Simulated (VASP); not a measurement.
```yaml
crystal:
  lattice:
    - [0.00000, 3.09567, 3.09567]
    - [3.09567, 0.00000, 3.09567]
    - [3.09567, 3.09567, 0.00000]
  atoms:
    - { symbol: Cd, position: [0.00000, 0.00000, 0.00000] }
    - { symbol: Se, position: [0.25000, 0.25000, 0.25000] }
```

Method: PBE GGA, VASP's PBE PAW potentials (set 64) (plane waves; VASP). Settings: 480 eV cut-off, 10×10×10 Γ-centred mesh, Gaussian smearing of 0.050 eV, potentials Cd Se.

Each row applies one change to this cell, which was relaxed at other settings and keeps the small stress of the first row; at a fixed cut-off the stress holds a Pulay part, so it need not integrate to ΔE exactly. Stress is in GPa, positive when the cell is compressed; gaps are those on the k-mesh, and 0.00 means metallic.

| change | ΔE (meV/atom) | σxx | σyy | σzz | largest shear component, with its sign (GPa) | gap (eV) |
|---|---|---|---|---|---|---|
| none | 0.0 | 0.32 | 0.32 | 0.32 | 0.00 | 0.50 |
| isotropic strain of +0.5 % | 0.0 | -0.35 | -0.35 | -0.35 | 0.00 | 0.47 |
| isotropic strain of -0.5 % | 2.0 | 1.04 | 1.04 | 1.04 | 0.00 | 0.53 |
| isotropic strain of +1.0 % | 1.7 | -0.97 | -0.97 | -0.97 | 0.00 | 0.44 |
| isotropic strain of -1.0 % | 6.0 | 1.82 | 1.82 | 1.82 | 0.00 | 0.56 |
| isotropic strain of +1.5 % | 5.2 | -1.54 | -1.54 | -1.54 | 0.00 | 0.41 |
| isotropic strain of -1.5 % | 12.1 | 2.66 | 2.66 | 2.66 | 0.00 | 0.59 |
| isotropic strain of +2.0 % | 10.4 | -2.07 | -2.07 | -2.07 | 0.00 | 0.37 |
| isotropic strain of -2.0 % | 20.5 | 3.56 | 3.56 | 3.56 | 0.00 | 0.62 |
| isotropic strain of +2.5 % | [?] | [?] | [?] | [?] | [?] | [?] |
| isotropic strain of -2.5 % | [?] | [?] | [?] | [?] | [?] | [?] |
| isotropic strain of +3.0 % | 25.1 | -3.02 | -3.02 | -3.02 | 0.00 | 0.31 |
| isotropic strain of -3.0 % | 44.7 | 5.57 | 5.57 | 5.57 | 0.00 | 0.69 |

Question: What belongs in the gaps?

Answer: 
- isotropic strain of -2.5 %, ΔE (meV/atom): 31.3
- isotropic strain of -2.5 %, σxx: 4.53
- isotropic strain of -2.5 %, σyy: 4.53
- isotropic strain of -2.5 %, σzz: 4.53
- isotropic strain of -2.5 %, largest shear component, with its sign (GPa): 0.00
- isotropic strain of -2.5 %, gap (eV): 0.66
- isotropic strain of +2.5 %, ΔE (meV/atom): 17.0
- isotropic strain of +2.5 %, σxx: -2.56
- isotropic strain of +2.5 %, σyy: -2.56
- isotropic strain of +2.5 %, σzz: -2.56
- isotropic strain of +2.5 %, largest shear component, with its sign (GPa): 0.00
- isotropic strain of +2.5 %, gap (eV): 0.34

Failed runs are left out, and for metals the shear rows, which the mesh's noise covers.

The compound is CdSe in the zinc blende structure, whereas wurtzite is the usual form.
